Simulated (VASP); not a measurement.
VASP runs on Sn (space group I4_1/amd) share one base input (PBE GGA, plane waves, VASP's PBE PAW potentials (set 64)) and change the settings named in each case.

File KPOINTS:
```
Regular mesh
0
gamma
 7 7 5
```

INCAR:
```
# general
SYSTEM =Sn
PREC   =Accurate
ENCUT  =300   # plane-wave cut-off (eV)
LREAL  =F   # projection in real space or not
LASPH  =T

# electronic loop
EDIFF  =1E-6   # SCF stop (eV)
NELM   =100
ALGO   =Normal   # blocked Davidson
LMAXMIX=4   # l cut-off of mixed one-centre charges

# smearing
ISMEAR =-1   # Fermi-Dirac
SIGMA  =0.1   # width (eV)

# functional
GGA    =PE   # PBE

# ions
ISIF   =2   # forces and stress, cell fixed

# output
LWAVE  =F
LCHARG =F
```

File POSCAR:
```
Sn
1.0
 -2.9150000000   2.9150000000   1.5900000000
  2.9150000000  -2.9150000000   1.5900000000
  2.9150000000   2.9150000000  -1.5900000000
Sn
2
Cartesian
  2.9150000000   0.0000000000   0.7950000000
  0.0000000000   0.0000000000   0.0000000000
```

POTCAR, in this order: Sn_d (PBE.64 set). Program: vasp_std.

```
change                                                                                                              E(σ→0) (eV/atom)  pressure (GPa)  −TS (eV)
------------------------------------------------------------------------------------------------------------------  ----------------  --------------  --------
base run                                                                                                                     -3.7998            2.17   -0.0354
GGA = PS                                                                                                                     -4.2649               …   -0.0354
GGA_COMPAT = .FALSE., LNONCOLLINEAR = .TRUE., LSORBIT = .TRUE., MAGMOM = 0.0 0.0 0.0 0.0 0.0 0.0, program vasp_ncl           -3.8548               …         …
KPOINTS 6×6×4 Γ-centred mesh                                                                                                 -3.8047            2.26   -0.0282
```

**Question.** Fill in the missing entries.

**Answer.** 
- GGA_COMPAT = .FALSE., LNONCOLLINEAR = .TRUE., LSORBIT = .TRUE., MAGMOM = 0.0 0.0 0.0 0.0 0.0 0.0, program vasp_ncl, pressure (GPa): 2.19
- GGA_COMPAT = .FALSE., LNONCOLLINEAR = .TRUE., LSORBIT = .TRUE., MAGMOM = 0.0 0.0 0.0 0.0 0.0 0.0, program vasp_ncl, −TS (eV): -0.0357
- GGA = PS, pressure (GPa): -0.80

Energies of different potentials or functionals have different zeros.  Unless said otherwise, spin-orbit coupling is left out, though it shifts the bands of the heavy elements here. At 300 eV the pressure can carry a Pulay error.

Left out are runs that ran out of time, are held back, or changed the cell or the kind of run, fixed moments of cells without a moment, rows past the twelfth, gaps on odd meshes, pressures of charged cells and columns that move by less than the noise.

The structure is a typed Sn crystal (I4_1/amd). The cell was not relaxed at this level.
